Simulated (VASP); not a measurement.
# Al16Si in VASP: further runs, part 2 of 2

VASP 6.6.1.

## (4) Single point, PBE

Input file INCAR:

```
SYSTEM = Al16Si
ALGO = Normal
EDIFF = 1E-7
ENCUT = 520
GGA = PE
ISIF = 2
ISMEAR = 0
LASPH = .TRUE.
LCHARG = .FALSE.
LREAL = Auto
LWAVE = .FALSE.
NBANDS = 40
NELM = 80
PREC = Accurate
SIGMA = 0.1
```

Input file KPOINTS:

```
k-points
0
G
  3 4 1
  0 0 0
```

Input file POSCAR:

```
Al16Si
1.0
    8.1000000000      0.0000000000      0.0000000000
    0.0000000000      5.7275650000      0.0000000000
    0.0000000000      0.0000000000     17.2956740000
Al Si
16 1
Direct
    0.2500000000      0.2499999564      0.0578179260
    0.7500000000      0.2499999564      0.0578179260
    0.2500000000      0.7500000436      0.0578179260
    0.7500000000      0.7500000436      0.0578179260
    0.0033102469     -0.0039487985      0.1349447266
    0.4966901235     -0.0039491477      0.1349441485
   -0.0036551852      0.4989855200      0.1359870104
    0.5036550617      0.4989851708      0.1359874729
    0.2500001235      0.2525076538      0.2252218676
    0.7500009877      0.2501986446      0.2191876420
    0.2499992593      0.7343061144      0.2214240393
    0.7500004938      0.7488955603      0.2228207470
    0.0155719753     -0.0174351579      0.2972782096
    0.4844269136     -0.0174396973      0.2972768798
   -0.0117523457      0.4921452659      0.3056752226
    0.5117558025      0.4921415994      0.3056763790
    0.7499966667      0.0904380832      0.3597818738
```

Potentials or basis: VASP PAW PBE potentials, release 64 (Al, Si).

The run is started by

```bash
$ cat potpaw_PBE.64/Al/POTCAR potpaw_PBE.64/Si/POTCAR > POTCAR
$ mpirun -np 1 vasp_std > vasp.out
```

OUTCAR:

```text
SYSTEM = Al16Si
   EDIFF = 1E-7
   ENCUT = 520
   GGA = PE
   ISIF = 2
   ISMEAR = 0
   LASPH = .TRUE.
   LREAL = Auto
   NELM = 80
   PREC = Accurate

 ion  position               nearest neighbor table
   1  0.250  0.250  0.058-   6 2.81   5 2.81   7 2.84   8 2.84   3 2.86   3 2.86   9 2.90
   2  0.750  0.250  0.058-  10 2.79   7 2.80   8 2.80   6 2.85   5 2.85   4 2.86   4 2.86
   3  0.250  0.750  0.058-   6 2.79   5 2.79  11 2.83   7 2.85   8 2.85   1 2.86   1 2.86
   4  0.750  0.750  0.058-   7 2.81   8 2.81   6 2.82   5 2.82  12 2.85   2 2.86   2 2.86
   5  0.003  0.996  0.135-   3 2.79   1 2.81  13 2.81   4 2.82   2 2.85   7 2.85   7 2.88  10 2.91
                            11 2.91  12 2.92   9 2.93
   6  0.497  0.996  0.135-   3 2.79   1 2.81  14 2.81   4 2.82   2 2.85   8 2.85   8 2.88  10 2.91
                            11 2.91  12 2.92   9 2.93
   7  0.996  0.499  0.136-   2 2.80   4 2.81  10 2.84   1 2.84   5 2.85   3 2.85  11 2.87  12 2.88
                             5 2.88   9 2.93  15 2.94
   8  0.504  0.499  0.136-   2 2.80   4 2.81  10 2.84   1 2.84   6 2.85   3 2.85  11 2.87  12 2.88
                             6 2.88   9 2.93  16 2.94
   9  0.250  0.253  0.225-  14 2.75  13 2.75  11 2.76  15 2.88  16 2.88   1 2.90   5 2.93   6 2.93
                             8 2.93   7 2.93  11 2.97
  10  0.750  0.250  0.219-  17 2.60   2 2.79  16 2.81  15 2.81   7 2.84   8 2.84  12 2.86  12 2.87
                             5 2.91   6 2.91  13 2.97  14 2.97
  11  0.250  0.734  0.221-  14 2.71  13 2.71   9 2.76   3 2.83   7 2.87   8 2.87   5 2.91   6 2.91
                            15 2.92  16 2.92   9 2.97
  12  0.750  0.749  0.223-  15 2.82  16 2.82  14 2.84  13 2.84   4 2.85  10 2.86  10 2.87   7 2.88
                             8 2.88   5 2.92   6 2.92  17 3.07
  13  0.016  0.983  0.297-  17 2.49  11 2.71   9 2.75   5 2.81  15 2.82  12 2.84  15 2.93  10 2.97

  14  0.484  0.983  0.297-  17 2.49  11 2.71   9 2.75   6 2.81  16 2.82  12 2.84  16 2.93  10 2.97

  15  0.988  0.492  0.306-  10 2.81  12 2.82  13 2.82   9 2.88  11 2.92  13 2.93   7 2.94  17 3.15

  16  0.512  0.492  0.306-  10 2.81  12 2.82  14 2.82   9 2.88  11 2.92  14 2.93   8 2.94  17 3.15

  17  0.750  0.090  0.360-  14 2.49  13 2.49  10 2.60  12 3.07  16 3.15  15 3.15

  LATTYP: Found a simple orthorhombic cell.
 ALAT       =     5.7275650000
[... 176 lines left out ...]
   LEPSILON=     F    determine dielectric tensor
   LRPA    =     F    only Hartree local field effects (RPA)
 non-spin polarized calculation
 Gauss-broadening in eV      SIGMA  =   0.10
  energy-cutoff  :      520.00
  volume of cell :      802.40
 maximum number of plane-waves:     21630
   NGX = 31   NGY = 21   NGZ = 65

 number of electron      52.0000000 magnetization

 Free energy of the ion-electron system (eV)
  ---------------------------------------------------
  ext. energy  EPLUGINS =         0.00000000
  ---------------------------------------------------
  free energy    TOTEN  =       -59.30679955 eV

  energy without entropy =      -59.27545690  energy(sigma->0) =      -59.29112823

 E-fermi :   0.1359     XC(G=0):  -4.7386

 val. band max:        0.1233936066   @ k =   0.3333   0.5000   0.0000
 cond. band min:       0.1737179729   @ k =   0.3333   0.0000   0.0000
 fundamental gap:      0.0503243662
 Fermi energy:         0.1358710159

 k-point     1 :       0.0000    0.0000    0.0000
  band No.  band energies     occupation
      1     -10.2922      2.00000
      2      -8.7078      2.00000
      3      -7.9339      2.00000
      4      -7.9003      2.00000
      5      -6.6709      2.00000
      6      -5.7816      2.00000
[... 276 lines left out ...]
     37       2.7472      0.00000
     38       2.8129      0.00000
 [bands above 38 left out]

------------------------ aborting loop because EDIFF is reached ----------------------------------------

  FORCE on cell =-STRESS in cart. coord.  units (eV):
  Direction    XX          YY          ZZ          XY          YZ          ZX
  --------------------------------------------------------------------------------------
  -------------------------------------------------------------------------------------
  Total       -5.7117010     -9.0971758      0.3303954      0.0001709      1.2200790      0.0000605
  in kB      -11.4046907    -18.1645497      0.6597085      0.0003412      2.4361612      0.0001208
  external PRESSURE =      -9.6365106 kB  Pullay stress =       0.0000000 kB

 VOLUME and BASIS-vectors are now :
 -----------------------------------------------------------------------------
  energy-cutoff  :      520.00
  volume of cell :      802.40
      direct lattice vectors                 reciprocal lattice vectors
     8.100000000  0.000000000  0.000000000     0.123456790  0.000000000  0.000000000
     0.000000000  5.727565000  0.000000000     0.000000000  0.174594265  0.000000000
     0.000000000  0.000000000 17.295674000     0.000000000  0.000000000  0.057817926

 POSITION                                       TOTAL-FORCE (eV/Angst)
 -----------------------------------------------------------------------------------
      2.02500      1.43189      1.00000         0.000001     -0.056156      0.072465
      6.07500      1.43189      1.00000        -0.000004      0.123705     -0.010009
      2.02500      4.29567      1.00000        -0.000002      0.028993     -0.137646
      6.07500      4.29567      1.00000         0.000006     -0.190023      0.018760
      0.02681      5.70495      2.33396        -0.015806     -0.024550     -0.023519
      4.02319      5.70495      2.33395         0.015797     -0.024546     -0.023505
[... 9 lines left out ...]
      4.14522      2.81877      5.28688        -0.026021     -0.045198      0.000085
      6.07497      0.51799      6.22267         0.000070      0.552316      0.044056
 -----------------------------------------------------------------------------------
    total drift:                               -0.000004     -0.001937     -0.010470

  FREE ENERGIE OF THE ION-ELECTRON SYSTEM (eV)
  ---------------------------------------------------
  free  energy   TOTEN  =       -59.3067995550 eV

  energy  without entropy=      -59.2754568968  energy(sigma->0) =      -59.29112823
```

OSZICAR:

```text
N       E                     dE             d eps       ncg     rms          rms(c)
DAV:   1     0.168100941061E+03    0.16810E+03   -0.15436E+04   560   0.916E+02
DAV:   2    -0.489315864285E+02   -0.21703E+03   -0.20668E+03   720   0.154E+02
DAV:   3    -0.620170276633E+02   -0.13085E+02   -0.12636E+02   712   0.353E+01
[... 17 lines left out ...]
DAV:  21    -0.593067984527E+02   -0.22661E-05   -0.35268E-07   552   0.115E-03    0.181E-04
DAV:  22    -0.593067989342E+02   -0.48148E-06   -0.47055E-08   504   0.539E-04    0.889E-05
DAV:  23    -0.593067993728E+02   -0.43862E-06   -0.43172E-08   488   0.452E-04    0.584E-05
DAV:  24    -0.593067994946E+02   -0.12182E-06   -0.72868E-09   504   0.257E-04    0.431E-05
DAV:  25    -0.593067995550E+02   -0.60345E-07   -0.50299E-09   464   0.211E-04
   1 F= -.59306800E+02 E0= -.59291128E+02  d E =-.313427E-01
```

stdout:

```text
POSCAR found type information on POSCAR AlSi
 POSCAR found :  2 types and      17 ions
 scaLAPACK will be used
 LDA part: xc-table for (Slater+PW92), standard interpolation
 POSCAR, INCAR and KPOINTS ok, starting setup
 FFT: planning ... GRIDC
 FFT: planning ... GRID_SOFT
 FFT: planning ... GRID
 WAVECAR not read
 entering main loop
```

Run time: 18 min. Hardware: 1 thread of AMD EPYC, shared host; peak memory 0.76 GiB.

Results:

```yaml
Free_energy: -59.3068 eV
Largest_force: 0.554 eV/Å
Band_gap_on_the_k_mesh: zero (bands 26 and 27 overlap by 0.71 eV)
```

Forces on the atoms (eV/Å):
```
Al   0.000 -0.056  0.072
Al   0.000  0.124 -0.010
Al   0.000  0.029 -0.138
Al   0.000 -0.190  0.019
Al  -0.016 -0.025 -0.024
Al   0.016 -0.025 -0.024
Al   0.034 -0.007 -0.020
Al  -0.034 -0.007 -0.020
Al   0.000  0.006  0.062
Al   0.000 -0.008 -0.020
Al   0.000 -0.079  0.007
Al   0.000  0.028  0.069
Al   0.038 -0.126 -0.010
Al  -0.038 -0.126 -0.010
Al   0.026 -0.045  0.000
Al  -0.026 -0.045  0.000
Si   0.000  0.552  0.044
```

Caveat: there is no dipole correction, which matters where the two faces differ.

## (5) Overview

```csv
cell,gap on the mesh (eV),largest force (eV/Å)
"as given, atomic positions A",none,0.42
"as given, atomic positions B",none,0.55
"as given, atomic positions C",none,0.55
```

Alike in all rows: task single point; level PBE; potentials or basis VASP PAW PBE potentials, release 64 (Al, Si); no spin polarisation; k mesh 3 × 4 × 1; cutoff (eV) 520; smearing gaussian 0.1 eV.

Caveats: there is no dipole correction, which matters where the two faces differ.

Absolute energies hang on the potentials; compare differences alone.

The gap in the log of VASP goes by the Fermi energy; the results here count the filled bands.